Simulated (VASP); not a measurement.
A convergence study with VASP on Sn (diamond): a few settings are varied, all else stays as given below, so the limit is that of these other settings.

```xyz
2
Lattice="0.0000 3.2445 3.2445 3.2445 0.0000 3.2445 3.2445 3.2445 0.0000" Properties=species:S:1:pos:R:3 pbc="T T T"
Sn     0.0000     0.0000     0.0000
Sn     1.6222     1.6222     1.6222
```

Computed with PBEsol GGA, VASP's PBE PAW potentials (set 64) (plane waves; VASP). The last row used: 550 eV cut-off, 14×14×14 Γ-centred mesh, second-order Methfessel-Paxton smearing of 0.40 eV, potentials Sn_d.

```csv
setting,E (eV/atom),pressure (GPa),irreducible k-points
"ISMEAR = -1, SIGMA = 0.01, 4×4×4 mesh",-4.1302,1.66,8
"ISMEAR = -1, SIGMA = 0.1, 4×4×4 mesh",-4.1315,1.62,8
"ISMEAR = 0, SIGMA = 0.01, 4×4×4 mesh",-4.1300,1.66,8
"ISMEAR = 0, SIGMA = 0.2, 4×4×4 mesh",-4.1315,1.62,8
"ISMEAR = 1, SIGMA = 0.05, 4×4×4 mesh",-4.1302,1.66,8
"ISMEAR = 1, SIGMA = 0.2, 4×4×4 mesh",-4.1310,1.65,8
"ISMEAR = 2, SIGMA = 0.05, 4×4×4 mesh",-4.1302,1.67,8
"ISMEAR = 2, SIGMA = 0.2, 4×4×4 mesh",-4.1308,1.67,8
"ISMEAR = -1, SIGMA = 0.01, 8×8×8 mesh",-4.2258,0.96,29
"ISMEAR = -1, SIGMA = 0.2, 8×8×8 mesh",-4.2247,1.12,29
"ISMEAR = 0, SIGMA = 0.01, 8×8×8 mesh",-4.2258,0.96,29
"ISMEAR = 0, SIGMA = 0.4, 8×8×8 mesh",-4.2261,1.08,29
"ISMEAR = 1, SIGMA = 0.05, 8×8×8 mesh",-4.2258,0.96,29
"ISMEAR = 1, SIGMA = 0.4, 8×8×8 mesh",-4.2260,1.01,29
"ISMEAR = 2, SIGMA = 0.05, 8×8×8 mesh",-4.2258,0.96,29
"ISMEAR = 2, SIGMA = 0.4, 8×8×8 mesh",-4.2256,1.00,29
"ISMEAR = -1, SIGMA = 0.05, 14×14×14 mesh",-4.2306,0.97,104
"ISMEAR = -1, SIGMA = 0.2, 14×14×14 mesh",-4.2280,1.07,104
"ISMEAR = 0, SIGMA = 0.1, 14×14×14 mesh",-4.2305,0.97,104
"ISMEAR = 0, SIGMA = 0.4, 14×14×14 mesh",-4.2300,1.02,104
"ISMEAR = 1, SIGMA = 0.1, 14×14×14 mesh",-4.2305,0.97,104
"ISMEAR = 1, SIGMA = 0.4, 14×14×14 mesh",-4.2311,0.95,104
"ISMEAR = 2, SIGMA = 0.1, 14×14×14 mesh",-4.2305,0.97,104
"ISMEAR = 2, SIGMA = 0.4, 14×14×14 mesh",-4.2308,0.96,104
```

Left out are rungs that failed or repeat a setting and relaxations that didn't move; long series are thinned to 24 rows.

The compound is Sn in the diamond structure, grey tin, stable below 13 °C. The cell was not relaxed at this level.
